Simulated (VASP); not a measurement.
## ZrB under changes of volume

One of the cells (12.819 Å³/atom); the others are scaled copies at fixed shape and fractional positions:

```
Zr B
1.0
     0.00000    2.34040    2.34040
     2.34040    0.00000    2.34040
     2.34040    2.34040    0.00000
Zr B
1 1
Direct
  0.00000 0.00000 0.00000
  0.50000 0.50000 0.50000
```

* Program: VASP 6.6.1
* Functional: PBEsol
* Potentials or basis: VASP PAW PBE potentials, release 64 (Zr_sv, B)
* Cutoff: 520 eV
* k mesh: 10 × 10 × 10
* Occupations: fermi-dirac, width 0.05 eV
* Spin: no spin polarisation

| volume (Å³/atom) | energy over the lowest point (meV/atom) | pressure (GPa) |
| --- | --- | --- |
| 11.814 | 284.67 | 48.3 |
| 12.065 | ? | ? |
| 12.317 | 154.01 | 35.2 |
| 12.819 | 61.14 | 24.2 |
| 13.071 | 26.94 | 19.4 |
| 13.322 | 0.00 | 15.0 |

**Question.** What does the run at 12.065 Å³/atom give?

**Answer.** Energy over the lowest point 214.20 meV/atom; pressure 41.5 GPa.

Worked out: A Birch-Murnaghan fit of order 3 (a polynomial in V^(-2/3)) to the other rows has no minimum within the range. It gives 214.34 meV/atom at 12.065 Å³/atom, against the run's 214.20, and -dE/dV = 41.5 GPa, against 41.5.

Energies are extrapolated to zero smearing.

Caveats: the PAW data sets were made with another functional, which shifts forces and pressure a little.

Cost: 6 timed runs behind this (PBEsol equation of state; inputs of 2 atoms) took 19 to 31 s of wall time each (median 26 s), on one MPI rank of AMD EPYC 7R43 (Zen 3). Launch command: `mpirun -np 1 vasp_std > vasp.out`. The hosts were shared with other jobs, which can slow a run.
